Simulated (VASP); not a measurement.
## TiAl3: molecular dynamics

Aim: follow TiAl3 in time and read averages from the run. The start is a computed cell from the Materials Project.

Main program and level: VASP 6.6.1; PBE; plane waves and PAW (Ti, Al), in the first sound run; inputs show where later runs differ.

**1. The starting structure**

The structure is tetragonal, space group I4/mmm (No. 139). The conventional cell has a = 3.822 Å, b = 3.822 Å, c = 8.561 Å, α = 90.00°, β = 90.00°, γ = 90.00°. Ti has 12 Al at 2.70 to 2.87 Å nearest. Nearest to Al lie 8 Al at 2.70 to 2.87 Å and 4 Ti at 2.87 Å. Nearest to Al lie 4 Ti at 2.70 Å and 8 Al at 2.87 Å. Farther neighbours are not listed.

**2. Relax the host**

First cell and atoms are relaxed at a raised cutoff, so that later runs start from this functional's own cell.

The input, INCAR:

```
SYSTEM = TiAl3
PREC = Accurate
ENCUT = 350
EDIFF = 1E-06
NELM = 120
ISMEAR = 1
SIGMA = 0.15
LREAL = .FALSE.
ALGO = Normal
GGA = PE
NBANDS = 12
LASPH = .TRUE.
LORBIT = 11
LWAVE = .FALSE.
LCHARG = .FALSE.
KPAR = 4
IBRION = 2
NSW = 40
ISIF = 3
EDIFFG = -0.02
POTIM = 0.4
```

The input, POSCAR:

```
TiAl3
1.0
   -1.9111067713      1.9111067713      4.2806687947
    1.9111067713     -1.9111067713      4.2806687947
    1.9111067713      1.9111067713     -4.2806687947
Ti Al
1 3
Direct
    0.0000000000      0.0000000000      0.0000000000
    0.2500000000      0.7500000000      0.5000000000
    0.7500000000      0.2500000000      0.5000000000
    0.5000000000      0.5000000000      0.0000000000
```

The input, KPOINTS:

```
Automatic mesh
0
Gamma
9 9 9
0 0 0
```

The projector-augmented-wave data sets are Ti and Al (PBE family, release 64).

Run with:

```sh
mpirun -np 4 vasp_std
```

What it wrote:

```text
[banner, memory and clock lines left out]
running    4 mpi-ranks, on    1 nodes
 distrk:  each k-point on    1 cores,    4 groups
 distr:  one band on    1 cores,    1 groups

 POSCAR found type information on POSCAR TiAl
 POSCAR found :  2 types and       4 ions
 LDA part: xc-table for (Slater+PW92), standard interpolation
 POSCAR, INCAR and KPOINTS ok, starting setup
 FFT: planning ... GRIDC
 FFT: planning ... GRID_SOFT
 FFT: planning ... GRID
 WAVECAR not read
 entering main loop
       N       E                     dE             d eps       ncg     rms          rms(c)
DAV:   1     0.199262637546E+02    0.19926E+02   -0.37641E+03  1816   0.628E+02
DAV:   2    -0.204041128854E+02   -0.40330E+02   -0.37560E+02  1852   0.124E+02
DAV:   3    -0.225025512380E+02   -0.20984E+01   -0.20004E+01  2560   0.275E+01
DAV:   4    -0.225415343048E+02   -0.38983E-01   -0.38914E-01  2164   0.374E+00
DAV:   5    -0.225422174199E+02   -0.68312E-03   -0.68305E-03  2372   0.547E-01    0.135E+01
DAV:   6    -0.212192209863E+02    0.13230E+01   -0.17972E+01  2604   0.303E+01    0.497E+00
DAV:   7    -0.207243512760E+02    0.49487E+00   -0.67178E+00  2608   0.235E+01    0.451E+00
DAV:   8    -0.206036248557E+02    0.12073E+00   -0.92311E-01  2616   0.890E+00    0.136E+00
DAV:   9    -0.205764495180E+02    0.27175E-01   -0.21197E-01  2580   0.420E+00    0.285E-01
DAV:  10    -0.205751001507E+02    0.13494E-02   -0.58531E-03  2608   0.682E-01    0.691E-02
DAV:  11    -0.205750514080E+02    0.48743E-04   -0.36518E-04  2740   0.153E-01    0.260E-02
DAV:  12    -0.205750507555E+02    0.65253E-06   -0.23349E-05  2452   0.373E-02    0.110E-02
DAV:  13    -0.205750495775E+02    0.11780E-05   -0.96929E-06  2656   0.284E-02    0.418E-03
DAV:  14    -0.205750491502E+02    0.42735E-06   -0.47807E-07  1256   0.731E-03
   1 F= -.20575049E+02 E0= -.20575441E+02  d E =-.205750E+02
 curvature:   0.00 expect dE= 0.000E+00 dE for cont linesearch  0.000E+00
 trial: gam= 0.00000 g(F)=  0.575E-48 g(S)=  0.145E-01 ort = 0.000E+00 (trialstep = 0.100E+01)
 search vector abs. value=  0.145E-01
 bond charge predicted
       N       E                     dE             d eps       ncg     rms          rms(c)
DAV:   1    -0.205824495104E+02   -0.73999E-02   -0.13940E-01  1844   0.350E+00    0.610E-01
DAV:   2    -0.205815738185E+02    0.87569E-03   -0.13103E-02  2444   0.108E+00    0.206E-01
DAV:   3    -0.205806748300E+02    0.89899E-03   -0.56477E-03  2548   0.659E-01    0.222E-01
DAV:   4    -0.205803728523E+02    0.30198E-03   -0.47221E-04  2484   0.210E-01    0.312E-02
DAV:   5    -0.205803655910E+02    0.72613E-05   -0.12176E-05  2192   0.236E-02    0.169E-02
DAV:   6    -0.205803651144E+02    0.47668E-06   -0.78654E-07  1364   0.696E-03
   2 F= -.20580365E+02 E0= -.20580790E+02  d E =-.531596E-02
 trial-energy change:   -0.005316  1 .order   -0.005466   -0.014494    0.003563
 step:   0.7946(harm=  0.8027)  dis= 0.00000  next Energy=   -20.580732 (dE=-0.568E-02)
 bond charge predicted
       N       E                     dE             d eps       ncg     rms          rms(c)
DAV:   1    -0.205808134972E+02   -0.44791E-03   -0.59439E-03  1868   0.726E-01    0.125E-01
DAV:   2    -0.205807799179E+02    0.33579E-04   -0.54838E-04  2444   0.220E-01    0.418E-02
DAV:   3    -0.205807445872E+02    0.35331E-04   -0.23545E-04  2560   0.135E-01    0.450E-02
DAV:   4    -0.205807356798E+02    0.89075E-05   -0.20810E-05  2504   0.443E-02    0.607E-03
DAV:   5    -0.205807359247E+02   -0.24493E-06   -0.45080E-07  1200   0.482E-03
   3 F= -.20580736E+02 E0= -.20581155E+02  d E =-.568677E-02
 curvature:  -0.40 expect dE=-0.134E-04 dE for cont linesearch -0.657E-07
 trial: gam=-0.00106 g(F)=  0.185E-49 g(S)=  0.334E-04 ort = 0.488E-04 (trialstep = 0.959E+00)
 search vector abs. value=  0.333E-04
 reached required accuracy - stopping structural energy minimisation
```

Elapsed: 14 s, on 4 MPI ranks of Intel Xeon Platinum 8559C (Emerald Rapids), shared host; peak memory 0.83 GiB.

Lines that name or quote the potential files are left out of all logs, and their timing lines are given in words.

OUTCAR, selected parts (step 2):

```text
ion  position               nearest neighbor table
   1  0.000  0.000  0.000-   4 2.70   4 2.70   4 2.70   4 2.70   3 2.87   2 2.87   3 2.87   2 2.87
                             3 2.87   3 2.87   2 2.87   2 2.87
   2  0.250  0.750  0.500-   3 2.70   3 2.70   3 2.70   3 2.70   4 2.87   1 2.87   4 2.87   4 2.87
                             1 2.87   1 2.87   4 2.87   1 2.87
   3  0.750  0.250  0.500-   2 2.70   2 2.70   2 2.70   2 2.70   4 2.87   1 2.87   4 2.87   1 2.87
                             4 2.87   4 2.87   1 2.87   1 2.87
   4  0.500  0.500  0.000-   1 2.70   1 2.70   1 2.70   1 2.70   3 2.87   2 2.87   3 2.87   3 2.87
                             2 2.87   2 2.87   3 2.87   2 2.87

  LATTYP: Found a body centered tetragonal cell.
 ALAT       =     3.8222135426
 C/A-ratio  =     2.2398899208

 Subroutine GETGRP returns: Found 16 space group operations
 (whereof 16 operations were pure point group operations)

The static configuration has the point symmetry D_4h.

 Found     75 irreducible k-points:

   k-points           NKPTS =     75   k-points in BZ     NKDIM =     75   number of bands    NBANDS=     12

   dimension x,y,z NGX =    32 NGY =   32 NGZ =   32
   dimension x,y,z NGXF=    64 NGYF=   64 NGZF=   64

   ENCUT  =  350.0 eV  25.72 Ry    5.07 a.u.   7.72  7.72  7.72*2*pi/ulx,y,z

   NELECT =      13.0000    total number of electrons

 k-points in reciprocal lattice and weights: Automatic mesh
   0.00000000  0.00000000  0.00000000       0.001
   0.11111111  0.00000000  0.00000000       0.011
   0.22222222  0.00000000  0.00000000       0.011
   0.33333333 -0.00000000  0.00000000       0.011
   0.44444444  0.00000000  0.00000000       0.011
   0.11111111  0.11111111  0.00000000       0.011
   0.22222222  0.11111111  0.00000000       0.022
   0.33333333  0.11111111  0.00000000       0.022
   0.44444444  0.11111111  0.00000000       0.022
[...]
-0.44444444  0.44444444  0.44444444       0.005
  -0.44444444 -0.44444444  0.44444444       0.003

 average (electrostatic) potential at core
       1 -22.7423       2 -73.1276       3 -73.1276       4 -73.2055

 E-fermi :   6.7259

 k-point     1 :       0.0000    0.0000    0.0000
  band No.  band energies     occupation
    ...
      2       3.8936      2.00000
      3       4.1326      2.00000
      4       5.3646      2.00000
      5       5.5228      2.00000
      6       5.5228      2.00000
      7       7.5346     -0.00000
      8       8.4586     -0.00000
      9       8.4586     -0.00000
     10       8.9631     -0.00000
     11       9.1374     -0.00000
    ...

 k-point     2 :       0.1111    0.0000    0.0000
  band No.  band energies     occupation
    ...
      2       3.3747      2.00000
      3       4.5578      2.00000
      4       5.0323      2.00000
      5       5.3528      2.00000
      6       5.6153      2.00000
      7       7.1204     -0.00127
      8       8.0910     -0.00000
      9       8.7608     -0.00000
     10       8.9457     -0.00000
     11       9.5261     -0.00000
    ...

 k-point     3 :       0.2222    0.0000    0.0000
  band No.  band energies     occupation
    ...
      3       3.7670      2.00000
      4       4.7736      2.00000
      5       5.7253      2.00000
      6       5.8277      2.00000
      7       6.6630      1.64544
      8       7.7593     -0.00000
      9       8.7006     -0.00000
     10       9.4233     -0.00000
     11      10.0241      0.00000
     12      10.7883      0.00000

  Total       -0.0234080     -0.0234080      0.0486107      0.0000000      0.0000000      0.0000000
  in kB       -0.5900565     -0.5900565      1.2253545      0.0000000      0.0000000      0.0000000
  external PRESSURE =       0.0150805 kB  Pullay stress =       0.0000000 kB

  energy-cutoff  :      350.00
  volume of cell :       63.56
      direct lattice vectors                 reciprocal lattice vectors
    -1.921075243  1.921075243  4.305583981     0.000000000  0.260270909  0.116128266
     1.921075243 -1.921075243  4.305583981     0.260270909  0.000000000  0.116128266
     1.921075243  1.921075243 -4.305583981     0.260270909  0.260270909  0.000000000

 POSITION                                       TOTAL-FORCE (eV/Angst)
 -----------------------------------------------------------------------------------
     -0.00000      0.00000      0.00000         0.000000      0.000000     -0.000000
      1.92108      0.00000      2.15279        -0.000000      0.000000      0.000000
      0.00000      1.92108      2.15279        -0.000000     -0.000000      0.000000
      0.00000      0.00000      4.30558         0.000000      0.000000     -0.000000
 -----------------------------------------------------------------------------------
    total drift:                                0.000000     -0.000000     -0.000000

  FREE ENERGIE OF THE ION-ELECTRON SYSTEM (eV)
  ---------------------------------------------------
  free  energy   TOTEN  =       -20.5807359247 eV

  energy  without entropy=      -20.5819919646  energy(sigma->0) =      -20.58115460

 reached required accuracy - stopping structural energy minimisation

 total charge
# of ion       s       p       d       tot
------------------------------------------
    1        0.394   0.556   2.582   3.532
    2        0.406   0.401   0.000   0.807
    3        0.406   0.401   0.000   0.807
    4        0.445   0.370   0.000   0.815
--------------------------------------------------
tot          1.653   1.727   2.582   5.962

[... 3 further parts left out ...]
```

CONTCAR:

```
TiAl3
   1.00000000000000
    -1.9210752433852285    1.9210752433852285    4.3055839807987439
     1.9210752433852285   -1.9210752433852285    4.3055839807987439
     1.9210752433852285    1.9210752433852285   -4.3055839807987439
  Ti              Al
     1     3
Direct
     0.0000000000000000    0.0000000000000000    0.0000000000000000
     0.2500000000000000    0.7500000000000000    0.5000000000000000
     0.7500000000000000    0.2500000000000000    0.5000000000000000
     0.5000000000000000    0.5000000000000000    0.0000000000000000
```

This run has no spin polarisation. Its electron count is odd, so without a moment it is a metal by construction. The data set Ti keeps the semicore shell frozen, which is cheaper and a little less accurate. The run keeps the 16 symmetry operations of its start, so it cannot find a distortion of lower symmetry.

The steps of the relaxation:

| step | energy less that of the first step (eV) | largest force (eV/Å) | pressure (GPa) | volume (Å³) |
| --- | --- | --- | --- | --- |
| 1 | 0.0000 | 0.0000 | 1.81 | 62.54 |
| 2 | -0.0053 | 0.0000 | -0.44 | 63.83 |
| 3 | -0.0057 | 0.0000 | 0.00 | 63.56 |

| conventional cell, symmetrised | before | after | change |
| --- | --- | --- | --- |
| a (Å) | 3.822 | 3.842 | +0.5 % |
| b (Å) | 3.822 | 3.842 | +0.5 % |
| c (Å) | 8.561 | 8.611 | +0.6 % |
| volume (Å³/atom) | 15.63 | 15.89 | +1.6 % |

Final coordinates:

```cif
data_structure
_symmetry_space_group_name_H-M 'P 1'
_symmetry_Int_Tables_number 1
_cell_length_a 5.0911
_cell_length_b 5.0911
_cell_length_c 5.0911
_cell_angle_alpha 135.662
_cell_angle_beta 135.662
_cell_angle_gamma 64.504
_cell_volume 63.56
loop_
_atom_site_label
_atom_site_type_symbol
_atom_site_fract_x
_atom_site_fract_y
_atom_site_fract_z
_atom_site_occupancy
Ti1 Ti 0.00000 0.00000 0.00000 1
Al2 Al 0.25000 0.75000 0.50000 1
Al3 Al 0.75000 0.25000 0.50000 1
Al4 Al 0.50000 0.50000 0.00000 1
```

Numbers from this step:

- electronic cycles: 25
- electrons: 13
- free energy (TOTEN): -20.58 eV
- energy at zero smearing: -20.58 eV
- Fermi energy: 6.726 eV
- labelled metallic, from the levels on this mesh: yes

The run ended after 3 ionic steps, 0.006 eV below its first step, once forces and stress met EDIFFG = -0.02.

(Part 1 of 3 ends here.)

[Lines on the potential files, build, host, timing and source positions are cut from VASP's logs without a mark.]

[Logs are printed without paths, hosts, clocks, repeated set-up lines and the standing remarks that a program may print on its own settings, such as how far it seeks lower states.]

[Hosts, paths, dates, database ids (printed as entryN), source tags and the programs' standing remarks are cut or masked in the printed files.]

[Runs that stopped without an error message from VASP are left out.]
